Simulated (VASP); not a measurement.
VASP runs on Sn (diamond) share one base input (PBE GGA, plane waves, VASP's PBE PAW potentials (set 64)) and change the settings named in each case.

**KPOINTS**
```
K-points
0
Gamma
6 6 6
```

POSCAR:
```
Sn
1
    0.0000000000     3.2445000000     3.2445000000
    3.2445000000     0.0000000000     3.2445000000
    3.2445000000     3.2445000000     0.0000000000
Sn
2
Direct
  0.0000000000   0.0000000000   0.0000000000
  0.2500000000   0.2500000000   0.2500000000
```

**INCAR**
```
SYSTEM  =  Sn
PREC  =  Accurate; ENCUT  =  400; LREAL  =  .False.
LASPH  =  .True.
EDIFF  =  1E-6; NELM  =  100; ALGO  =  Normal
LMAXMIX  =  4
ISMEAR  =  0; SIGMA  =  0.05
GGA  =  PE
ISIF  =  2
LWAVE  =  .False.; LCHARG  =  .False.
```

POTCAR, in this order: Sn_d (PBE.64 set). Program: vasp_std.

```
change        pressure (GPa)  electronic steps
------------  --------------  ----------------
base run                3.28                12
EDIFF = 1E-2            1.44                 8
EDIFF = 1E-3            3.29                 9
EDIFF = 1E-4            3.35                10
EDIFF = 1E-5            3.23                11
EDIFF = 1E-8            3.28                15
```

At EDIFF = 1E-2 the run stops before the density has settled, so its pressure of 1.44 GPa is an artefact of the loose threshold. With EDIFF converged, the pressure is 3.28 GPa at this cutoff and k-mesh, whose own convergence is not tested here.

Unless said otherwise, spin-orbit coupling is left out, though it shifts the bands of the heavy elements here.

Left out are runs that ran out of time, are held back, or changed the cell or the kind of run, fixed moments of cells without a moment, rows past the twelfth, gaps on odd meshes, pressures of charged cells and columns that move by less than the noise.

The compound is Sn in the diamond structure, grey tin, stable below 13 °C. The cell was not relaxed at this level.
